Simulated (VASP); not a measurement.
Here is a VASP 6.6.1 calculation.

INCAR

```
SYSTEM = TlB
  PREC = Accurate
  ENCUT = 600
  EDIFF = 1E-6
  ISMEAR = 0
  SIGMA = 0.05
  LREAL = .False.
  LASPH = .True.
  NELM = 60
  ALGO = Normal
  ISIF = 3
  LWAVE = .False.
  LCHARG = .False.
  GGA = PE
  IBRION = 2
  NSW = 60
  EDIFFG = -0.01
```

Contents of KPOINTS:

```
regular mesh
0
Gamma
  8 8 8
  0 0 0
```

Contents of POSCAR:

```
TlB
1.0
    0.0000000000      2.9122838200      2.9122838200
    2.9122838200      0.0000000000      2.9122838200
    2.9122838200      2.9122838200      0.0000000000
Tl B
1 1
Direct
    0.7500000000      0.7500000000      0.7500000000
    0.0000000000      0.0000000000      0.0000000000
```

Potentials or basis: VASP PAW PBE potentials, release 64 (Tl_d, B).

Run with:

```sh
$ cat potpaw_PBE.64/Tl_d/POTCAR potpaw_PBE.64/B/POTCAR > POTCAR
$ mpirun -np 1 vasp_std > vasp.out
```

Predict the band gap on the k mesh.

none (metal or under the smearing width).

Predict the relaxed volume.

20.66 Å³/atom.

Predict the relaxed cell.

a = 3.881 Å, b = 3.881 Å, c = 3.881 Å, α = 60.00°, β = 60.00°, γ = 60.00°.

Predict the space group after relaxing (to 0.05 Å).

F-43m (No. 216).

Step by step:
```csv
step,energy change (eV),largest force (eV/Å),pressure (GPa),volume (Å³)
1,0.0000,0.0000,-6.44,49.40
2,-0.1880,0.0000,-1.64,42.64
3,-0.1951,0.0000,-0.16,41.41
4,-0.1952,0.0000,0.08,41.26
5,-0.1952,0.0000,-0.07,41.32
```

Caveat: the volume moved by over 15 % at a fixed basis, so the end points are rough. Spin-orbit coupling is left out, which matters for the levels of Tl.

Time and hardware: the PBE cell relaxation behind this (2 atoms in its input) took 2.1 min of wall time on one MPI rank of Intel Xeon Platinum 8175M (Skylake/Cascade Lake). The host was shared with other jobs, which can slow a run.
